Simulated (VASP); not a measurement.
A run of VASP 6.6.1:

INCAR

```
SYSTEM = Na2Nb2Se4Cl
ALGO = Fast ; ANDERSEN_PROB = 0.0
EDIFF = 1E-5 ; ENCUT = 520
GGA = PE ; IBRION = 0
ISIF = 2 ; ISMEAR = 0
ISYM = 0 ; LASPH = .TRUE.
LCHARG = .FALSE. ; LREAL = .FALSE.
LWAVE = .FALSE. ; MDALGO = 1
NELM = 100 ; NELMIN = 4
NSW = 20 ; POTIM = 3.0
PREC = Accurate ; RANDOM_SEED = 960953 0 0
SIGMA = 0.1 ; TEBEG = 300.0
TEEND = 300.0
```

Contents of KPOINTS:

```
k-points
0
G
  5 5 1
  0 0 0
```

The input POSCAR:

```
Na2Nb2Se4Cl
1.0
    1.7703330000      3.0744260000      0.0781340000
   -1.7366670000      3.0549890000      0.0360800000
    0.1859030000      0.2915000000     15.6737690000
Se Nb Na Cl
4 2 2 1
Direct
    0.3177170000      0.2922320000      0.1416830000
    0.7192080000      0.6145070000      0.6336940000
    0.3386120000      0.3130820000      0.3566520000
    0.7126680000      0.5935940000      0.8513270000
    0.9672000000      0.9905700000      0.2452440000
    0.9767970000      0.0484830000      0.7446390000
    0.9247500000      0.0571750000      0.0036560000
    0.9736420000      0.0957570000      0.4874690000
    0.6242900000      0.5784430000      0.3832640000
```

Potentials or basis: VASP PAW PBE potentials, release 64 (Se, Nb_sv, Na_pv, Cl).

Command:

```console
$ cat potpaw_PBE.64/Se/POTCAR potpaw_PBE.64/Nb_sv/POTCAR potpaw_PBE.64/Na_pv/POTCAR potpaw_PBE.64/Cl/POTCAR > POTCAR
$ mpirun -np 1 vasp_std > vasp.out
```

Hardware: 1 thread of Intel(R) Xeon(R) 6975P-C (Granite Rapids) (shared host).

Question: Estimate the wall time of this run.

Answer: Wall time 23 min on 1 thread of Intel(R) Xeon(R) 6975P-C (Granite Rapids), with other jobs on the host, peak memory 0.47 GiB. Counts: scf iterations 296, k points 13, ion steps 20.
